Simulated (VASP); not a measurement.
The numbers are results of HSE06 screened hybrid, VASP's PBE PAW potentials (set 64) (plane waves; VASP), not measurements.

VASP ran on this input.

INCAR:
```
SYSTEM = Zn36O35
PREC = Normal
ENCUT = 400
EDIFF = 1E-5
NELM = 50
ALGO = Normal
LREAL = Auto
LASPH = .TRUE.
ISMEAR = 0
SIGMA = 0.05
GGA = PE
LMAXMIX = 4
LWAVE = .FALSE.
LCHARG = .FALSE.
NELMIN = 4
ISYM = 0
ISPIN = 2
NUPDOWN = 2
MAGMOM = 71*0.0282
LORBIT = 10
HFSCREEN = 0.2
AEXX = 0.25
LHFCALC = .TRUE.
PRECFOCK = Fast
ISIF = 0
```

**KPOINTS**
```
Automatic mesh
0
Gamma
1 1 1
0 0 0
```

**POSCAR**
```
Zn36O35
1
    4.9323206973    -8.5430314063     0.0000000000
    4.9323206973     8.5430314063     0.0000000000
    0.0000000000     0.0000000000    10.5847754337
Zn O
36 35
Direct
  0.2200772617   0.1099486315   0.2493147519
  0.1107537069   0.2219790723   0.0003018524
  0.2213273865   0.1107305119   0.7512854857
  0.1092090949   0.2210676242   0.5019032157
  0.2202967125   0.4431385859   0.2495344839
  0.1112815204   0.5559136053   0.0005557629
  0.2210576442   0.4437503487   0.7517859598
  0.1111290117   0.5558377544   0.5011434342
  0.2222110900   0.7777201442   0.2504513178
  0.1111773851   0.8886868126   0.0003390315
  0.2221939873   0.7777377215   0.7510205773
  0.1110732532   0.8884917335   0.5010468781
  0.5565703399   0.1098191335   0.2493090305
  0.4439564731   0.2211674353   0.0007247230
  0.5560425124   0.1107038752   0.7513297806
  0.4397157736   0.2127524123   0.5022450843
  0.5553740481   0.4438928333   0.2416847219
  0.4441643404   0.5558006918   0.0008966501
  0.5553190494   0.4441524093   0.7526984275
  0.4391536448   0.5599000794   0.5029461607
  0.5565214424   0.7791554779   0.2496796715
  0.4441539007   0.8886325075   0.0003802040
  0.5560829015   0.7786008701   0.7516587900
  0.4438010590   0.8884165524   0.5011230904
  0.8887764820   0.1109530035   0.2497378763
  0.7778639147   0.2220064050   0.0003805346
  0.8887950603   0.1109940047   0.7512208768
  0.7782403795   0.2211285835   0.5019596433
  0.8896889787   0.4432258389   0.2495377434
  0.7784549328   0.5558282785   0.0007889591
  0.8892531819   0.4438226282   0.7516726417
  0.7869560245   0.5598151912   0.5028376143
  0.8893735553   0.7792266902   0.2495663403
  0.7778360924   0.8891159263   0.0006013547
  0.8891427505   0.7786322109   0.7516462586
  0.7781347681   0.8898482375   0.5020302099
  0.2230885799   0.1123359122   0.4396303434
  0.1110760177   0.2220960426   0.1901350982
  0.2230333486   0.1114122410   0.9402859653
  0.1113884025   0.2223823941   0.6901806468
  0.2228958005   0.4437374083   0.4397696424
  0.1111434862   0.5554875421   0.1906242476
  0.2231065583   0.4449470242   0.9406827952
  0.1109053013   0.5552480968   0.6895891684
  0.2220491836   0.7776148100   0.4401052535
  0.1107548570   0.8884482371   0.1904730977
  0.2222331207   0.7777671871   0.9400624141
  0.1108173867   0.8888790764   0.6895182346
  0.5557554581   0.1121498336   0.4395963285
  0.4447927687   0.2227663271   0.1933309448
  0.5550632227   0.1113168476   0.9403103218
  0.4451488681   0.2236019210   0.6878716447
  0.4449408183   0.5545986599   0.1934709411
  0.5554748517   0.4441844716   0.9420386359
  0.4449711882   0.5546485764   0.6884902248
  0.5554923390   0.7761485994   0.4399085815
  0.4443685429   0.8883575972   0.1904864335
  0.5550503597   0.7767653614   0.9405676372
  0.4446759382   0.8888859602   0.6895529708
  0.8884580775   0.1105866387   0.4395754821
  0.7776593391   0.2221532884   0.1901838682
  0.8887970602   0.1109625366   0.9402653327
  0.7775751099   0.2223836759   0.6902145046
  0.8872383866   0.4437692320   0.4397958526
  0.7764823190   0.5546530946   0.1933716187
  0.8885774874   0.4448835988   0.9405894565
  0.7761320815   0.5546587021   0.6884669477
  0.8870567219   0.7761517881   0.4398184133
  0.7775565560   0.8885378102   0.1903640171
  0.8883889994   0.7768392694   0.9405663583
  0.7774518027   0.8883744157   0.6902704377
```

POTCAR, in this order: Zn O (PBE.64 set). Program: vasp_gam. Read from the step before: WAVECAR.

The run wrote:

OSZICAR:
```
       N       E                     dE             d eps       ncg     rms          rms(c)
DAV:   1    -0.397451183880E+03   -0.39745E+03   -0.23547E+01  1890   0.431E+01    0.103E+01
DAV:   2    -0.397249948672E+03    0.20124E+00   -0.11867E+01  1863   0.143E+01    0.350E+00
DAV:   3    -0.397280931958E+03   -0.30983E-01   -0.99197E-01  1998   0.424E+00    0.195E+00
DAV:   4    -0.397284049765E+03   -0.31178E-02   -0.14942E-01  1755   0.995E-01    0.110E+00
DAV:   5    -0.397279597024E+03    0.44527E-02   -0.10373E-02  1872   0.341E-01    0.649E-01
DAV:   6    -0.397277579533E+03    0.20175E-02   -0.11140E-03  2340   0.234E-01    0.389E-01
DAV:   7    -0.397277036102E+03    0.54343E-03   -0.12099E-03  2133   0.126E-01    0.233E-01
DAV:   8    -0.397276877601E+03    0.15850E-03   -0.46164E-04  1737   0.614E-02    0.138E-01
DAV:   9    -0.397276802374E+03    0.75227E-04   -0.38005E-05  1494   0.500E-02    0.807E-02
DAV:  10    -0.397276776585E+03    0.25789E-04   -0.44517E-05  1584   0.231E-02    0.477E-02
DAV:  11    -0.397276766348E+03    0.10237E-04   -0.13705E-05  1017   0.149E-02    0.293E-02
DAV:  12    -0.397276761461E+03    0.48870E-05   -0.72769E-06   945   0.105E-02
   1 F= -.39727676E+03 E0= -.39727676E+03  d E =-.129625E-17  mag=     2.0000
```

OUTCAR:
```
------------------------ aborting loop because EDIFF is reached ----------------------------------------
  volume of cell :      892.02
      direct lattice vectors                 reciprocal lattice vectors
     4.932320697 -8.543031406  0.000000000     0.101372159 -0.058527234  0.000000000
     4.932320697  8.543031406  0.000000000     0.101372159  0.058527234  0.000000000
     0.000000000  0.000000000 10.584775434     0.000000000  0.000000000  0.094475316
  FREE ENERGIE OF THE ION-ELECTRON SYSTEM (eV)
  ---------------------------------------------------
  free  energy   TOTEN  =      -397.2767614614 eV

  energy  without entropy=     -397.2767614614  energy(sigma->0) =     -397.27676146

  exchange ACFDT corr.  =         0.00000000  see jH, gK, PRB 81, 115126

 total charge

# of ion       s       p       d       tot
------------------------------------------
    1        0.415   0.449   9.924  10.787
    2        0.415   0.445   9.922  10.781
    3        0.413   0.442   9.920  10.776
    4        0.413   0.446   9.923  10.782
    5        0.415   0.449   9.924  10.788
    6        0.415   0.444   9.922  10.781
    7        0.413   0.442   9.921  10.776
    8        0.413   0.442   9.919  10.774
    9        0.416   0.447   9.923  10.787
   10        0.415   0.444   9.922  10.781
   11        0.414   0.443   9.921  10.778
   12        0.413   0.442   9.919  10.773
   13        0.415   0.449   9.924  10.788
   14        0.414   0.444   9.921  10.780
   15        0.413   0.442   9.921  10.776
   16        0.442   0.423   9.888  10.752
   17        0.441   0.432   9.893  10.766
   18        0.414   0.444   9.921  10.780
   19        0.413   0.445   9.922  10.780
   20        0.442   0.423   9.888  10.754
   21        0.415   0.449   9.924  10.788
   22        0.415   0.444   9.922  10.781
   23        0.413   0.443   9.921  10.776
   24        0.413   0.443   9.919  10.774
   25        0.415   0.448   9.923  10.786
   26        0.415   0.445   9.922  10.781
   27        0.414   0.444   9.921  10.780
   28        0.413   0.446   9.923  10.783
   29        0.415   0.449   9.924  10.788
   30        0.414   0.444   9.921  10.780
   31        0.413   0.442   9.921  10.776
   32        0.442   0.423   9.888  10.753
   33        0.415   0.449   9.924  10.788
   34        0.415   0.445   9.922  10.782
   35        0.413   0.442   9.921  10.776
   36        0.413   0.446   9.923  10.782
   37        1.578   3.486   0.000   5.064
   38        1.577   3.495   0.000   5.072
   39        1.577   3.491   0.000   5.068
   40        1.577   3.493   0.000   5.070
   41        1.578   3.486   0.000   5.064
   42        1.577   3.494   0.000   5.070
   43        1.577   3.492   0.000   5.069
   44        1.577   3.491   0.000   5.068
   45        1.577   3.491   0.000   5.068
   46        1.577   3.494   0.000   5.070
   47        1.577   3.492   0.000   5.069
   48        1.577   3.490   0.000   5.067
   49        1.578   3.486   0.000   5.064
   50        1.577   3.490   0.000   5.067
   51        1.577   3.491   0.000   5.068
   52        1.576   3.487   0.000   5.064
   53        1.577   3.490   0.000   5.067
   54        1.577   3.490   0.000   5.067
   55        1.577   3.488   0.000   5.064
   56        1.578   3.486   0.000   5.064
   57        1.577   3.494   0.000   5.070
   58        1.577   3.492   0.000   5.069
   59        1.577   3.491   0.000   5.068
   60        1.576   3.493   0.000   5.069
   61        1.577   3.495   0.000   5.072
   62        1.577   3.492   0.000   5.069
   63        1.577   3.493   0.000   5.070
   64        1.578   3.486   0.000   5.064
   65        1.577   3.490   0.000   5.067
   66        1.577   3.492   0.000   5.069
   67        1.577   3.487   0.000   5.064
   68        1.578   3.486   0.000   5.064
   69        1.577   3.495   0.000   5.072
   70        1.577   3.492   0.000   5.069
   71        1.577   3.493   0.000   5.070
--------------------------------------------------
tot         70.211 138.114 357.057 565.381

 magnetization (x)

# of ion       s       p       d       tot
------------------------------------------
    1        0.009   0.000  -0.000   0.009
    2        0.012   0.000  -0.001   0.011
    3        0.010   0.001  -0.000   0.010
    4        0.009   0.000  -0.000   0.008
    5        0.009   0.000  -0.000   0.009
    6        0.012   0.000  -0.001   0.011
    7        0.010   0.001  -0.000   0.010
    8        0.010   0.002  -0.001   0.012
    9        0.012   0.001  -0.001   0.012
   10        0.012   0.000  -0.001   0.011
   11        0.011   0.000  -0.001   0.011
   12        0.010   0.002  -0.001   0.012
   13        0.009   0.000  -0.000   0.009
   14        0.010   0.001   0.000   0.011
...
```
(Selected blocks of OUTCAR.)

**OUTCAR**
```
 val. band max:        2.2884934305   @ k =   0.0000   0.0000   0.0000

 cond. band min:       1.4466071717   @ k =   0.0000   0.0000   0.0000


 Fermi energy:         2.6089801111

 spin component 1

 k-point     1 :       0.0000    0.0000    0.0000
  band No.  band energies     occupation
      1     -19.6453      1.00000
      2     -19.3446      1.00000
      3     -19.3098      1.00000
      4     -19.2957      1.00000
      5     -19.2945      1.00000
      6     -19.2330      1.00000
      7     -19.2314      1.00000
      8     -19.1610      1.00000
      9     -19.1092      1.00000
     10     -19.0960      1.00000
     11     -19.0946      1.00000
     12     -19.0424      1.00000
     13     -19.0414      1.00000
     14     -19.0229      1.00000
     15     -19.0061      1.00000
     16     -18.9852      1.00000
     17     -18.9845      1.00000
     18     -18.9620      1.00000
     19     -18.9124      1.00000
     20     -18.9120      1.00000
     21     -18.9092      1.00000
     22     -18.8947      1.00000
     23     -18.8934      1.00000
     24     -18.8587      1.00000
     25     -18.8583      1.00000
     26     -18.7866      1.00000
     27     -18.7838      1.00000
     28     -18.7836      1.00000
     29     -18.7499      1.00000
     30     -18.7497      1.00000
     31     -18.7398      1.00000
     32     -18.7394      1.00000
     33     -18.7243      1.00000
     34     -18.7063      1.00000
     35     -18.6987      1.00000
     36      -7.3162      1.00000
     37      -7.3012      1.00000
     38      -7.3004      1.00000
     39      -7.2982      1.00000
     40      -7.2673      1.00000
     41      -7.2669      1.00000
     42      -7.2561      1.00000
     43      -7.2556      1.00000
     44      -7.1964      1.00000
     45      -7.1960      1.00000
     46      -7.1903      1.00000
     47      -7.1638      1.00000
     48      -7.1624      1.00000
     49      -7.1619      1.00000
...
```

The supercell is sampled at Γ alone, which is coarse: total energies, pressure and levels can be off, energies of defects by several tenths of an eV.

The cell is a supercell with a defect, built from ZnO (wurtzite): vac_O, a neutral oxygen vacancy. NUPDOWN = 2 holds it in a triplet, which is an excited state: the ground state of the neutral vacancy is a singlet. The printed band maximum is a filled spin-up level and the printed band minimum an empty spin-down level, so the two overlap because the moment is fixed, and their difference is no band gap. The cell's shape comes from a PBE relaxation.
